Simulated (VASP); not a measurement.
Computed with optB88-vdW, VASP's PBE PAW potentials (set 64) (plane waves; VASP 6.6.1).

The input files of a VASP run:

POSCAR:
```
HgS
1
    0.0000000000     2.9952977507     2.9952977507
    2.9952977507     0.0000000000     2.9952977507
    2.9952977507     2.9952977507     0.0000000000
Hg S
1 1
Direct
  0.0000000000   0.0000000000   0.0000000000
  0.2500000000   0.2500000000   0.2500000000
```

### INCAR
```
AGGAC=0.0
NELM=100   ! most electronic steps
LCHARG=.True.
ALGO=Normal   ! blocked Davidson
EDIFF=1E-7   ! SCF stop (eV)
LASPH=.True.   ! aspherical one-centre terms
LUSE_VDW=.True.
ENCUT=520   ! plane-wave cut-off (eV)
PREC=Accurate
NEDOS=601   ! DOS grid
LWAVE=.False.
LMAXMIX=6   ! l cut-off of mixed one-centre charges
SYSTEM=HgS
PARAM2=0.22
PARAM1=0.1833333333
ISMEAR=-5
GGA=BO
LORBIT=11   ! lm-projected
ISIF=2   ! forces and stress, cell fixed
LREAL=.False.   ! projection in real space or not
```

KPOINTS:
```
K-points
0
G
12 12 12
```

POTCAR, in this order: Hg S (PBE.64 set). Program: vasp_std.

For a metal the tetrahedron method with Blöchl corrections gives inexact stress and forces. Unless said otherwise, spin-orbit coupling is left out, though it shifts the bands of the heavy elements here.

Problem. Estimate the energy per atom (σ→0), band gap (on the k-mesh).

Solution. 
```yaml
energy per atom (σ→0): -0.128 eV/atom
band gap (on the k-mesh): none (metal, semimetal or under 0.01 eV)
```

File OSZICAR:
```
...
DAV:   7    -0.258646027375E+00    0.22043E-02   -0.17303E-01  1912   0.344E+00    0.352E+00
DAV:   8    -0.256923320091E+00    0.17227E-02   -0.18057E-02  2072   0.197E+00    0.279E-01
DAV:   9    -0.256444576320E+00    0.47874E-03   -0.25029E-03  2135   0.826E-01    0.948E-02
DAV:  10    -0.256491309573E+00   -0.46733E-04   -0.23613E-04  1982   0.151E-01    0.590E-02
DAV:  11    -0.256495838480E+00   -0.45289E-05   -0.16623E-05  2208   0.498E-02    0.482E-02
DAV:  12    -0.256501988621E+00   -0.61501E-05   -0.88272E-06  1922   0.283E-02    0.231E-03
DAV:  13    -0.256501963047E+00    0.25574E-07   -0.46372E-07  2297   0.886E-03
   1 F= -.25650196E+00 E0= -.25650196E+00  d E =0.000000E+00
```

The compound is HgS in the zinc blende structure, metacinnabar; cinnabar is the stable form. It was relaxed first, which changed the volume by +7 %.
